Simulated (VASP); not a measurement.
B9CN9O2: single point with PBEsol

Slab: B9CN9O2, a slab with vacuum.

```xyz
21
Lattice="7.5300 0.0000 0.0000 -3.7650 6.5212 0.0000 0.0000 0.0000 11.0000" Properties=species:S:1:pos:R:3 pbc="T T T"
B     0.0420   -0.0497    0.8371
B    -1.2132    2.1227    0.8337
B    -2.4678    4.2956    0.8358
B     2.5514   -0.0503    0.8353
B     1.2967    2.1226    0.8326
B     0.0416    4.2959    0.8359
B     5.0614   -0.0505    0.8363
B     3.8063    2.1226    0.8346
B     2.5510    4.2953    0.8376
N     1.2966    0.6737    0.8303
N     0.0415    2.8473    0.8331
N    -1.2135    5.0209    0.8371
N     3.8066    0.6736    0.8344
N     2.5515    2.8472    0.8312
N     1.2966    5.0210    0.8387
N     6.3166    0.6735    0.8345
N     5.0617    2.8472    0.8330
N     3.8067    5.0210    0.8449
C     3.8003    4.8751    4.2927
O     4.2222    5.9643    4.2992
O     3.3793    3.7855    4.2919
```

The cell was built by a generator and needn't be a form met in nature.

| Item | Value |
| --- | --- |
| Program | VASP 6.6.1 |
| Task | single point |
| Functional | PBEsol |
| Potentials or basis | VASP PAW PBE potentials, release 64 (B, N, C, O) |
| Cutoff | 520 eV |
| k mesh | 2 × 2 × 1 |
| Occupations | gaussian, width 0.05 eV |
| Spin | no spin polarisation |

```yaml
Largest_force: 0.689 eV/Å
Band_gap_on_the_k_mesh: 4.38 eV, direct
```

Forces in eV/Å, atoms in the order of the input:
```
B    0.009  0.012  0.005
B    0.008  0.000  0.001
B    0.015  0.006 -0.002
B   -0.003 -0.001  0.001
B    0.006 -0.001  0.003
B    0.000  0.004  0.006
B   -0.004 -0.006 -0.005
B   -0.013 -0.002 -0.001
B   -0.015 -0.010 -0.008
N   -0.002 -0.003 -0.004
N   -0.004 -0.001  0.000
N   -0.003 -0.001 -0.003
N    0.004  0.002  0.001
N    0.002  0.000 -0.010
N    0.005  0.004 -0.001
N   -0.001 -0.001  0.003
N   -0.002  0.001  0.008
N   -0.005 -0.004  0.012
C    0.011  0.000 -0.008
O    0.247  0.643  0.006
O   -0.252 -0.641 -0.005
```

Levels at points of the mesh, in eV from the valence-band top:
| k point | band 41 | band 42 | band 43 | band 44 | band 45 | band 46 | band 47 | band 48 |
| --- | --- | --- | --- | --- | --- | --- | --- | --- |
| (0.00, 0.00, 0.00) | -1.33 | -1.33 | -0.01 | 0.00 | 4.38 | 4.60 | 4.61 | 5.48 |
| (0.50, 0.00, 0.00) | -1.08 | -1.08 | -1.07 | -0.91 | 4.71 | 5.02 | 5.35 | 5.40 |
| (0.00, 0.50, 0.00) | -1.08 | -1.08 | -1.07 | -0.92 | 4.71 | 4.99 | 5.35 | 5.37 |
| (0.50, 0.50, 0.00) | -1.08 | -1.08 | -1.06 | -0.91 | 4.71 | 5.07 | 5.32 | 5.36 |

Run time: 6.2 min on 1 thread of AMD EPYC 7R43 64-Core Processor (Zen 3), with other jobs on the host, peak memory 0.57 GiB.

Caveat: the k mesh is coarse (spacing up to 0.48 Å⁻¹), so the values aren't converged; the standard files for N, O and F lose accuracy on very short bonds; the PAW data sets were made with another functional, which shifts forces and pressure a little.
